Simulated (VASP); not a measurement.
OSZICAR of a VASP run on HfS$_{2}$ (1T layered):

**OSZICAR**
```
       N       E                     dE             d eps       ncg     rms          rms(c)
DAV:   1     0.794307467830E+02    0.79431E+02   -0.96998E+03   736   0.105E+03
DAV:   2    -0.201038522301E+02   -0.99535E+02   -0.97074E+02   951   0.227E+02
DAV:   3    -0.247772664356E+02   -0.46734E+01   -0.46672E+01   993   0.468E+01
DAV:   4    -0.248366568200E+02   -0.59390E-01   -0.59364E-01   997   0.602E+00
DAV:   5    -0.248380066021E+02   -0.13498E-02   -0.13496E-02  1014   0.815E-01    0.430E+01
DAV:   6    -0.229171908592E+02    0.19208E+01   -0.68095E+00   867   0.124E+01    0.899E+00
DAV:   7    -0.228132619484E+02    0.10393E+00   -0.36004E-01  1080   0.406E+00    0.264E+00
DAV:   8    -0.228099656851E+02    0.32963E-02   -0.39794E-02  1055   0.120E+00    0.888E-01
DAV:   9    -0.228103659192E+02   -0.40023E-03   -0.33256E-03  1022   0.425E-01    0.202E-01
DAV:  10    -0.228104834217E+02   -0.11750E-03   -0.69560E-04   994   0.182E-01    0.102E-01
DAV:  11    -0.228105301652E+02   -0.46743E-04   -0.14841E-04  1014   0.832E-02    0.387E-02
DAV:  12    -0.228105502688E+02   -0.20104E-04   -0.49764E-05   916   0.449E-02    0.226E-02
DAV:  13    -0.228105618309E+02   -0.11562E-04   -0.23329E-05   958   0.289E-02    0.156E-02
DAV:  14    -0.228105693221E+02   -0.74912E-05   -0.11846E-05   853   0.198E-02    0.112E-02
DAV:  15    -0.228105741933E+02   -0.48712E-05   -0.65217E-06   923   0.143E-02    0.848E-03
DAV:  16    -0.228105773023E+02   -0.31090E-05   -0.34876E-06   853   0.105E-02    0.624E-03
DAV:  17    -0.228105792140E+02   -0.19117E-05   -0.19322E-06   797   0.780E-03    0.468E-03
DAV:  18    -0.228105803675E+02   -0.11535E-05   -0.12031E-06   606   0.607E-03    0.354E-03
DAV:  19    -0.228105810549E+02   -0.68743E-06   -0.75640E-07   577   0.479E-03
   1 F= -.22810581E+02 E0= -.22810581E+02  d E =-.429766E-18
```

Question: Which electronic solver shows in the log?

Answer: It is blocked Davidson (ALGO = Normal, or the opening steps of other solvers). The INCAR had ALGO = Normal.

Question: Can the final energy be trusted as converged?

Answer: Self-consistency was reached. It stopped with EDIFF = 1E-6, NELM = 100 (PBE GGA, plane waves, VASP's PBE PAW potentials (set 64)).

The compound is HfS2 in the 1T layered structure. The cell was not relaxed at this level. The run is one of a series of settings (AMIX = 1.0, BMIX = 3.0, IMIX = 1 against the base run), some of them coarse on purpose.
